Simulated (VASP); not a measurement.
Given:

```
CELL_PARAMETERS angstrom
      1.76274    -3.20725     0.00000
      1.76274     3.20725     0.00000
      0.00000     0.00000     5.93274
ATOMIC_POSITIONS crystal
  Hf 0.00000 0.00000 0.00000
  S  0.33333 0.66667 0.25000
  S  0.67736 0.34402 0.75000
```

These are PBE GGA, VASP's PBE PAW potentials (set 64) (plane waves; VASP) values and carry that method's errors. Numerical set-up: 400 eV cut-off, 7×7×4 Γ-centred mesh, Gaussian smearing of 0.050 eV, potentials Hf_pv S.

**Question.** Give the stress tensor in GPa (positive for a compressed cell).

**Answer.** 
```
 3.71   0.31   0.96
 0.31  -2.68   1.01
 0.96   1.01  -0.79
```
The pressure is its mean diagonal, 0.08 GPa.

The compound is HfS2 in the 1T layered structure. The cell was not relaxed at this level, atoms are displaced from their ideal sites.
